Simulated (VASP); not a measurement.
# Native point defects of WS2 (Tungstenite), part 5 of 17

Which native defect is cheapest in WS2 (Tungstenite), and how does that change with the growth condition? The start is a cell from a database of measured crystal structures.

VASP 6.6.1, plane waves and PAW; the level of theory is named at each step.

So far. Step 2 (The host at zero pressure): The run ended after 16 ionic steps, 0.096 eV below its first step, once forces and stress met EDIFFG = -0.02. Step 3 (Relax the host again, on a new basis): The start already met the threshold, so nothing moved.

The database entry behind the starting cell differs from later determinations by our own check (an axis about 1.4 % long against later determinations), so it need not match the best structure at ambient conditions.

## (5) The perfect supercell

Level of this step: LDA, no spin polarisation; plane waves and PAW (W, S) (VASP).

System of this step: WS2 (Tungstenite). The cell holds 54 atoms: 18 W and 36 S. Cell: a = 9.369 Å, b = 9.369 Å, c = 12.133 Å, α = 90.0°, β = 90.0°, γ = 120.0°. It derives from WS2 (Tungstenite).

The same cell, mesh and cutoff without the defect give the energy to subtract and, in a gapped host, the band edges to count from, so that most errors cancel.

Contents of INCAR:

```
SYSTEM = WS2
PREC = Normal
ENCUT = 300
EDIFF = 1E-05
NELM = 120
ISMEAR = 0
SIGMA = 0.05
LREAL = Auto
ALGO = Fast
GGA = CA
NBANDS = 200
LASPH = .TRUE.
LORBIT = 11
LWAVE = .FALSE.
LCHARG = .FALSE.
NCORE = 8
```

Contents of POSCAR:

```
WS2
1.0
    9.3686277393      0.0000000000      0.0000000000
   -4.6843138698      8.1134696208      0.0000000000
    0.0000000000      0.0000000000     12.1333678035
W S
18 36
Direct
    0.2222222222      0.1111111111      0.7500000000
    0.2222222222      0.4444444444      0.7500000000
    0.2222222222      0.7777777778      0.7500000000
    0.5555555556      0.1111111111      0.7500000000
    0.5555555556      0.4444444444      0.7500000000
    0.5555555556      0.7777777778      0.7500000000
    0.8888888889      0.1111111111      0.7500000000
    0.8888888889      0.4444444444      0.7500000000
    0.8888888889      0.7777777778      0.7500000000
    0.1111111111      0.2222222222      0.2500000000
    0.1111111111      0.5555555556      0.2500000000
    0.1111111111      0.8888888889      0.2500000000
    0.4444444444      0.2222222222      0.2500000000
    0.4444444444      0.5555555556      0.2500000000
    0.4444444444      0.8888888889      0.2500000000
    0.7777777778      0.2222222222      0.2500000000
    0.7777777778      0.5555555556      0.2500000000
    0.7777777778      0.8888888889      0.2500000000
    0.2222222222      0.1111111111      0.3788538122
    0.2222222222      0.4444444444      0.3788538122
    0.2222222222      0.7777777778      0.3788538122
    0.5555555556      0.1111111111      0.3788538122
    0.5555555556      0.4444444444      0.3788538122
    0.5555555556      0.7777777778      0.3788538122
    0.8888888889      0.1111111111      0.3788538122
    0.8888888889      0.4444444444      0.3788538122
    0.8888888889      0.7777777778      0.3788538122
    0.1111111111      0.2222222222      0.8788538122
    0.1111111111      0.5555555556      0.8788538122
    0.1111111111      0.8888888889      0.8788538122
    0.4444444444      0.2222222222      0.8788538122
    0.4444444444      0.5555555556      0.8788538122
    0.4444444444      0.8888888889      0.8788538122
    0.7777777778      0.2222222222      0.8788538122
    0.7777777778      0.5555555556      0.8788538122
    0.7777777778      0.8888888889      0.8788538122
    0.2222222222      0.1111111111      0.1211461878
    0.2222222222      0.4444444444      0.1211461878
    0.2222222222      0.7777777778      0.1211461878
    0.5555555556      0.1111111111      0.1211461878
    0.5555555556      0.4444444444      0.1211461878
    0.5555555556      0.7777777778      0.1211461878
    0.8888888889      0.1111111111      0.1211461878
    0.8888888889      0.4444444444      0.1211461878
    0.8888888889      0.7777777778      0.1211461878
    0.1111111111      0.2222222222      0.6211461878
    0.1111111111      0.5555555556      0.6211461878
    0.1111111111      0.8888888889      0.6211461878
    0.4444444444      0.2222222222      0.6211461878
    0.4444444444      0.5555555556      0.6211461878
    0.4444444444      0.8888888889      0.6211461878
    0.7777777778      0.2222222222      0.6211461878
    0.7777777778      0.5555555556      0.6211461878
    0.7777777778      0.8888888889      0.6211461878
```

Contents of KPOINTS:

```
Automatic mesh
0
Gamma
2 2 1
0 0 0
```

Potentials, in the order of the species: W and S (LDA family, release 64).

Launch:

```console
mpirun -np 8 vasp_std
```

The program printed:

```text
[banner, memory and clock lines left out]
running    8 mpi-ranks, on    1 nodes
 distrk:  each k-point on    8 cores,    1 groups
 distr:  one band on    8 cores,    1 groups

 POSCAR found type information on POSCAR W S
 POSCAR found :  2 types and      54 ions
 [... a notice as in an earlier step ...]

 LDA part: xc-table for (Slater(with rela. corr.)+CA(PZ))
 , standard interpolation
 POSCAR, INCAR and KPOINTS ok, starting setup
 FFT: planning ... GRIDC
 FFT: planning ... GRID_SOFT
 FFT: planning ... GRID
 WAVECAR not read
 entering main loop
       N       E                     dE             d eps       ncg     rms          rms(c)
DAV:   1     0.116449965844E+04    0.11645E+04   -0.10569E+05   808   0.929E+02
DAV:   2    -0.376495533643E+03   -0.15410E+04   -0.14773E+04  1016   0.227E+02
DAV:   3    -0.493757618720E+03   -0.11726E+03   -0.11614E+03   976   0.641E+01
DAV:   4    -0.497830770932E+03   -0.40732E+01   -0.40509E+01  1096   0.119E+01
DAV:   5    -0.497917724839E+03   -0.86954E-01   -0.86693E-01  1024   0.179E+00    0.132E+02
RMM:   6    -0.476167488852E+03    0.21750E+02   -0.81592E+01   883   0.131E+01    0.557E+01
RMM:   7    -0.473235420731E+03    0.29321E+01   -0.19356E+01   874   0.773E+00    0.235E+01
RMM:   8    -0.473680394497E+03   -0.44497E+00   -0.70652E+00   956   0.432E+00    0.431E+00
RMM:   9    -0.473474849379E+03    0.20555E+00   -0.15909E+00   921   0.248E+00    0.605E+00
RMM:  10    -0.473510113306E+03   -0.35264E-01   -0.45991E-01  1052   0.963E-01    0.314E+00
RMM:  11    -0.473508596788E+03    0.15165E-02   -0.13510E-01   969   0.498E-01    0.127E+00
RMM:  12    -0.473508270897E+03    0.32589E-03   -0.23718E-02  1040   0.250E-01    0.717E-01
RMM:  13    -0.473508309753E+03   -0.38855E-04   -0.51073E-03  1091   0.106E-01    0.537E-01
RMM:  14    -0.473507074965E+03    0.12348E-02   -0.43417E-03   960   0.878E-02    0.280E-01
RMM:  15    -0.473507140292E+03   -0.65326E-04   -0.12625E-03  1039   0.548E-02    0.192E-01
RMM:  16    -0.473507169416E+03   -0.29124E-04   -0.17092E-04   989   0.219E-02    0.197E-01
RMM:  17    -0.473507197119E+03   -0.27703E-04   -0.39139E-05   751   0.102E-02    0.156E-01
RMM:  18    -0.473507188684E+03    0.84351E-05   -0.15065E-05   623   0.682E-03
   1 F= -.47350719E+03 E0= -.47350719E+03  d E =-.629472E-12
```

Elapsed: 13 s, on 8 MPI ranks of Intel Xeon 6975P-C (Granite Rapids), shared host; peak memory 1.1 GiB.

OUTCAR, selected parts (step 5):

```text
   k-points           NKPTS =      2   k-points in BZ     NKDIM =      2   number of bands    NBANDS=    200

   ENCUT  =  300.0 eV  22.05 Ry    4.70 a.u.  13.23 13.23 17.14*2*pi/ulx,y,z

   NELECT =     324.0000    total number of electrons

 E-fermi :   6.9787

 k-point     1 :       0.0000    0.0000    0.0000
  band No.  band energies     occupation
    ...
    158       5.8948      2.00000
    159       5.8948      2.00000
    160       6.1535      2.00000
    161       6.1535      2.00000
    162       6.7382      2.00000
    163       8.0525      0.00000
    164       8.0525      0.00000
    165       8.0525      0.00000
    166       8.0525      0.00000
    167       8.3181      0.00000
    ...

  Total       -1.7759121     -1.7759121      0.0435721      0.0000000     -0.0000000     -0.0000000
  in kB       -3.0850917     -3.0850917      0.0756929      0.0000000     -0.0000000     -0.0000000
  external PRESSURE =      -2.0314969 kB  Pullay stress =       0.0000000 kB

 POSITION                                       TOTAL-FORCE (eV/Angst)
 -----------------------------------------------------------------------------------
      1.56144      0.90150      9.10003         0.000000      0.000000     -0.000000
     -0.00000      3.60599      9.10003         0.000000      0.000000     -0.000000
     -1.56144      6.31048      9.10003         0.000000     -0.000000     -0.000000
      4.68431      0.90150      9.10003         0.000000      0.000000     -0.000000
      3.12288      3.60599      9.10003        -0.000000      0.000000     -0.000000
      1.56144      6.31048      9.10003        -0.000000     -0.000000     -0.000000
      7.80719      0.90150      9.10003        -0.000000     -0.000000     -0.000000
      6.24575      3.60599      9.10003         0.000000      0.000000     -0.000000
      4.68431      6.31048      9.10003        -0.000000     -0.000000     -0.000000
     -0.00000      1.80299      3.03334        -0.000000      0.000000     -0.000000
     -1.56144      4.50748      3.03334        -0.000000      0.000000     -0.000000
     -3.12288      7.21197      3.03334        -0.000000      0.000000     -0.000000
      3.12288      1.80299      3.03334        -0.000000     -0.000000     -0.000000
      1.56144      4.50748      3.03334         0.000000     -0.000000     -0.000000
     -0.00000      7.21197      3.03334         0.000000      0.000000     -0.000000
      6.24575      1.80299      3.03334        -0.000000     -0.000000     -0.000000
      4.68431      4.50748      3.03334        -0.000000      0.000000     -0.000000
      3.12288      7.21197      3.03334        -0.000000      0.000000     -0.000000
      1.56144      0.90150      4.59677        -0.000000     -0.000000     -0.027571
     -0.00000      3.60599      4.59677         0.000000     -0.000000     -0.027571
     -1.56144      6.31048      4.59677         0.000000     -0.000000     -0.027571
      4.68431      0.90150      4.59677         0.000000     -0.000000     -0.027571
      3.12288      3.60599      4.59677         0.000000     -0.000000     -0.027571
      1.56144      6.31048      4.59677         0.000000     -0.000000     -0.027571
[...]
-----------------------------------------------------------------------------------
    total drift:                                0.000000      0.000000      0.000000

  FREE ENERGIE OF THE ION-ELECTRON SYSTEM (eV)
  ---------------------------------------------------
  free  energy   TOTEN  =      -473.5071886838 eV

  energy  without entropy=     -473.5071886838  energy(sigma->0) =     -473.50718868

[... 2 parts as in an earlier step ...]

[... 9 further parts left out ...]
```

Numbers from this step:

* electronic cycles: 18
* electrons: 324
* free energy (TOTEN): -473.5072 eV
* Fermi energy: 6.979 eV
* gap on the k-mesh: 0.8511 eV

No direct gap is given, since this cell folds other wave vectors onto the zone centre.

The perfect cell has a gap of 0.85 eV on this mesh, with its valence-band top at 6.738 eV, and charged states follow.

## (6) Relaxing the atoms

This step: LDA; plane waves and PAW (S) (VASP 6.6.1).

System of this step: S8. The cell holds 8 atoms: 8 S. Cell: a = 14.000 Å, b = 14.500 Å, c = 11.000 Å, α = 90.0°, β = 90.0°, γ = 90.0°. Vacuum lies along a, b and c.

The reference for S is the S8 molecule, relaxed in a box at the cutoff of the large cell.

Contents of INCAR:

```
SYSTEM = S
PREC = Normal
ENCUT = 300
EDIFF = 1E-05
NELM = 120
ISMEAR = 0
SIGMA = 0.01
LREAL = Auto
ALGO = Fast
GGA = CA
NBANDS = 32
LORBIT = 11
LWAVE = .FALSE.
LCHARG = .FALSE.
NCORE = 8
IBRION = 2
NSW = 30
ISIF = 2
EDIFFG = -0.03
POTIM = 0.4
MAXMIX = 40
ISYM = 0
```

Contents of POSCAR:

```
S
1.0
   14.0000000000      0.0000000000      0.0000000000
    0.0000000000     14.5000000000      0.0000000000
    0.0000000000      0.0000000000     11.0000000000
S
8
Direct
    0.6692857100      0.5000000000      0.5454545500
    0.6197030800      0.6155753800      0.4545454500
    0.5000000000      0.6634482800      0.5454545500
    0.3802969200      0.6155753800      0.4545454500
    0.3307142900      0.5000000000      0.5454545500
    0.3802969200      0.3844246200      0.4545454500
    0.5000000000      0.3365517200      0.5454545500
    0.6197030800      0.3844246200      0.4545454500
```

Contents of KPOINTS:

```
Automatic mesh
0
Gamma
1 1 1
0 0 0
```

The projector-augmented-wave data sets are S (LDA family, release 64).

Launch:

```console
mpirun -np 8 vasp_gam
```

The program printed:

```text
[banner, memory and clock lines left out]
running    8 mpi-ranks, on    1 nodes
 distrk:  each k-point on    8 cores,    1 groups
 distr:  one band on    8 cores,    1 groups

 POSCAR found type information on POSCAR S
 POSCAR found :  1 types and       8 ions
 [... a notice as in an earlier step ...]

|                                                                             |
|               ----> ADVICE to this user running VASP <----                  |
|                                                                             |
|     You have a (more or less) 'small supercell' and for smaller cells       |
|     it is recommended to use the reciprocal-space projection scheme!        |
|     The real-space optimization is not efficient for small cells and it     |
|     is also less accurate ...                                               |
|     Therefore, set LREAL=.FALSE. in the INCAR file.                         |
|                                                                             |

 LDA part: xc-table for (Slater(with rela. corr.)+CA(PZ))
 , standard interpolation
 POSCAR, INCAR and KPOINTS ok, starting setup
 FFT: planning ... GRIDC
 FFT: planning ... GRID_SOFT
 FFT: planning ... GRID
 WAVECAR not read
 entering main loop
       N       E                     dE             d eps       ncg     rms          rms(c)
DAV:   1     0.379550378745E+03    0.37955E+03   -0.10558E+04    80   0.624E+02
DAV:   2     0.724879864351E+02   -0.30706E+03   -0.29200E+03   120   0.131E+02
DAV:   3    -0.298599000258E+02   -0.10235E+03   -0.10190E+03    88   0.866E+01
DAV:   4    -0.365349185807E+02   -0.66750E+01   -0.65650E+01    80   0.274E+01
DAV:   5    -0.366422014048E+02   -0.10728E+00   -0.10645E+00    72   0.384E+00    0.290E+01
RMM:   6    -0.363201155717E+02    0.32209E+00   -0.13999E-01    64   0.165E+00    0.172E+01
RMM:   7    -0.361711828787E+02    0.14893E+00   -0.39157E-01    64   0.255E+00    0.428E-01
RMM:   8    -0.361752926716E+02   -0.41098E-02   -0.41402E-02    67   0.108E+00    0.426E-01
RMM:   9    -0.361775986713E+02   -0.23060E-02   -0.10313E-02    72   0.452E-01    0.137E-01
RMM:  10    -0.361792395909E+02   -0.16409E-02   -0.16712E-03    73   0.198E-01    0.675E-02
RMM:  11    -0.361802707935E+02   -0.10312E-02   -0.44782E-04    73   0.922E-02    0.643E-02
RMM:  12    -0.361818498815E+02   -0.15791E-02   -0.29743E-04    58   0.547E-02    0.603E-02
RMM:  13    -0.361820939247E+02   -0.24404E-03   -0.78699E-05    58   0.283E-02    0.172E-02
RMM:  14    -0.361829540090E+02   -0.86008E-03   -0.14458E-04    58   0.308E-02    0.283E-02
RMM:  15    -0.361831974875E+02   -0.24348E-03   -0.41705E-05    51   0.188E-02    0.143E-02
RMM:  16    -0.361835265371E+02   -0.32905E-03   -0.26347E-05    43   0.139E-02    0.871E-03
RMM:  17    -0.361835946271E+02   -0.68090E-04   -0.59022E-06    34   0.707E-03    0.715E-03
RMM:  18    -0.361836831667E+02   -0.88540E-04   -0.76373E-06    33   0.711E-03    0.380E-03
RMM:  19    -0.361836971548E+02   -0.13988E-04   -0.18082E-06    26   0.458E-03    0.114E-03
RMM:  20    -0.361837096011E+02   -0.12446E-04   -0.11292E-06    23   0.422E-03    0.135E-03
RMM:  21    -0.361837111364E+02   -0.15353E-05   -0.19630E-07    18   0.364E-03
   1 F= -.36183711E+02 E0= -.36183711E+02  d E =-.361837E+02
 curvature:   0.00 expect dE= 0.000E+00 dE for cont linesearch  0.000E+00
 trial: gam= 0.00000 g(F)=  0.150E+00 g(S)=  0.000E+00 ort = 0.000E+00 (trialstep = 0.100E+01)
 search vector abs. value=  0.150E+00
 bond charge predicted
       N       E                     dE             d eps       ncg     rms          rms(c)
DAV:   1    -0.362206459700E+02   -0.36936E-01   -0.65932E+00    72   0.105E+01    0.315E+00
RMM:   2    -0.362505859627E+02   -0.29940E-01   -0.40454E-01    64   0.318E+00    0.161E+00
RMM:   3    -0.362586895615E+02   -0.81036E-02   -0.93434E-02    65   0.157E+00    0.417E-01
RMM:   4    -0.362585505584E+02    0.13900E-03   -0.19955E-02    74   0.724E-01    0.716E-01
RMM:   5    -0.362585243481E+02    0.26210E-04   -0.74744E-03    64   0.356E-01    0.133E-01
RMM:   6    -0.362588287295E+02   -0.30438E-03   -0.15209E-03    69   0.196E-01    0.164E-01
RMM:   7    -0.362592696272E+02   -0.44090E-03   -0.51482E-04    65   0.956E-02    0.747E-02
RMM:   8    -0.362593624544E+02   -0.92827E-04   -0.67150E-05    60   0.420E-02    0.224E-02
RMM:   9    -0.362594123381E+02   -0.49884E-04   -0.23562E-05    45   0.221E-02    0.145E-02
RMM:  10    -0.362594815093E+02   -0.69171E-04   -0.17937E-05    42   0.155E-02    0.216E-02
RMM:  11    -0.362594964688E+02   -0.14960E-04   -0.47593E-06    40   0.870E-03    0.150E-02
RMM:  12    -0.362595300922E+02   -0.33623E-04   -0.11866E-05    41   0.912E-03    0.782E-03
RMM:  13    -0.362595363762E+02   -0.62841E-05   -0.20265E-06    28   0.505E-03
   2 F= -.36259536E+02 E0= -.36259536E+02  d E =-.758252E-01
[...]
3 F= -.36259544E+02 E0= -.36259544E+02  d E =-.758328E-01
[...]
4 F= -.36260665E+02 E0= -.36260665E+02  d E =-.112086E-02
 trial-energy change:   -0.001121  1 .order   -0.001102   -0.001265   -0.000939
 step:   3.8729(harm=  3.8729)  dis= 0.00927  next Energy=   -36.261997 (dE=-0.245E-02)
 bond charge predicted
       N       E                     dE             d eps       ncg     rms          rms(c)
DAV:   1    -0.362599486640E+02    0.71040E-03   -0.46555E-01    64   0.274E+00    0.368E-01
RMM:   2    -0.362616408759E+02   -0.16922E-02   -0.21717E-02    64   0.750E-01    0.169E-01
RMM:   3    -0.362621112192E+02   -0.47034E-03   -0.47440E-03    66   0.365E-01    0.234E-02
RMM:   4    -0.362622524399E+02   -0.14122E-03   -0.12181E-03    76   0.165E-01    0.493E-02
RMM:   5    -0.362622607574E+02   -0.83175E-05   -0.86856E-05    56   0.486E-02
   5 F= -.36262261E+02 E0= -.36262261E+02  d E =-.271686E-02
 curvature:  -1.95 expect dE=-0.297E-03 dE for cont linesearch -0.120E-04
 trial: gam= 0.04421 g(F)=  0.152E-03 g(S)=  0.000E+00 ort = 0.887E-04 (trialstep = 0.157E+01)
 search vector abs. value=  0.163E-03
 reached required accuracy - stopping structural energy minimisation
```

It took 5.2 s on 8 MPI ranks; peak memory 1.1 GiB.

Parts of OUTCAR (step 6):

```text
   k-points           NKPTS =      1   k-points in BZ     NKDIM =      1   number of bands    NBANDS=     32

   ENCUT  =  300.0 eV  22.05 Ry    4.70 a.u.  19.77 20.48 15.53*2*pi/ulx,y,z

   NELECT =      48.0000    total number of electrons

 E-fermi :  -5.8737

 k-point     1 :       0.0000    0.0000    0.0000
  band No.  band energies     occupation
    ...
     20      -6.2921      2.00000
     21      -6.2912      2.00000
     22      -6.0127      2.00000
     23      -6.0110      2.00000
     24      -5.9199      2.00000
     25      -2.5033      0.00000
     26      -2.4946      0.00000
     27      -2.1824      0.00000
     28      -1.3551      0.00000
     29      -1.3485      0.00000
    ...

  Total       -0.6840548     -0.5459547     -0.5030030     -0.0002453     -0.0000332      0.0000414
  in kB       -0.4908093     -0.3917225     -0.3609046     -0.0001760     -0.0000239      0.0000297
  external PRESSURE =      -0.4144788 kB  Pullay stress =       0.0000000 kB

 POSITION                                       TOTAL-FORCE (eV/Angst)
 -----------------------------------------------------------------------------------
      9.34807      7.25000      5.97987         0.009924      0.000078      0.021226
      8.66107      8.90979      5.01956        -0.018704      0.012390     -0.007728
      7.00001      9.59888      5.98101        -0.000110     -0.016317     -0.005687
      5.33893      8.90980      5.01956         0.018790      0.012353     -0.007547
      4.65193      7.24999      5.97987        -0.009865      0.000094      0.021155
      5.33893      5.59020      5.01956         0.018638     -0.012431     -0.007774
      7.00000      4.90112      5.98100         0.000018      0.016252     -0.005768
      8.66107      5.59021      5.01956        -0.018691     -0.012419     -0.007876
 -----------------------------------------------------------------------------------
    total drift:                               -0.000039     -0.000188      0.007523

  FREE ENERGIE OF THE ION-ELECTRON SYSTEM (eV)
  ---------------------------------------------------
  free  energy   TOTEN  =       -36.2622607574 eV

  energy  without entropy=      -36.2622607574  energy(sigma->0) =      -36.26226076

[... 1 part as in an earlier step ...]

[... 7 further parts left out ...]
```

CONTCAR:

```
S
   1.00000000000000
    14.0000000000000000    0.0000000000000000    0.0000000000000000
     0.0000000000000000   14.5000000000000000    0.0000000000000000
     0.0000000000000000    0.0000000000000000   11.0000000000000000
  S
     8
Direct
     0.6677191856283532    0.4999999729435639    0.5436244713111418
     0.6186478220482129    0.6144683982380306    0.4563240305097511
     0.5000004103720074    0.6619920326602781    0.5437281124787527
     0.3813520631537110    0.6144687242586535    0.4563237562635013
     0.3322805919913707    0.4999994646143160    0.5436247174005474
     0.3813519480842304    0.3855313456957514    0.4563240183101767
     0.5000000126806989    0.3380082222153907    0.5437269146191449
     0.6186479660414156    0.3855318393740160    0.4563239791069844
```

The steps of the relaxation:

```tsv
step	energy less that of the first step (eV)	largest force (eV/Å)
1	0.0000	0.7009
2	-0.0758	0.0652
3	-0.0758	0.0646
4	-0.0770	0.0497
5	-0.0785	0.0238
```

The atoms that moved most (Å):

```tsv
atom	dx	dy	dz	length
S1	-0.022	0.000	-0.020	0.030
S5	0.022	0.000	-0.020	0.030
S8	-0.015	0.016	0.020	0.029
S2	-0.015	-0.016	0.020	0.029
S6	0.015	0.016	0.020	0.029
S4	0.015	-0.016	0.020	0.029
S7	0.000	0.021	-0.019	0.028
S3	0.000	-0.021	-0.019	0.028
```

Final coordinates:

```
S
1.0
    14.00000    0.00000    0.00000
     0.00000   14.50000    0.00000
     0.00000    0.00000   11.00000
S
8
Direct
  0.66772 0.50000 0.54362
  0.61865 0.61447 0.45632
  0.50000 0.66199 0.54373
  0.38135 0.61447 0.45632
  0.33228 0.50000 0.54362
  0.38135 0.38553 0.45632
  0.50000 0.33801 0.54373
  0.61865 0.38553 0.45632
```

This step gave:

- electronic cycles: 48
- electrons: 48
- free energy (TOTEN): -36.26 eV
- gap between the highest filled and lowest empty level: 3.417 eV

The run ended after 5 ionic steps, 0.079 eV below its first step, once the forces on the free atoms met EDIFFG = -0.03.

Energy at zero smearing: -36.26226 eV.

(Part 5 of 17 ends here.)

[Lines on the potential files, build, host, timing and source positions are cut from VASP's logs without a mark.]

[Logs are printed without paths, hosts, clocks, repeated set-up lines and the standing remarks that a program may print on its own settings, such as how far it seeks lower states.]

[Hosts, paths, dates, database ids (printed as entryN), source tags and the programs' standing remarks are cut or masked in the printed files.]

[In band tables of VASP the shares of atoms and orbitals are scaled to a sum of 1 inside the atoms' spheres.]

[Runs that stopped without an error message from VASP are left out.]
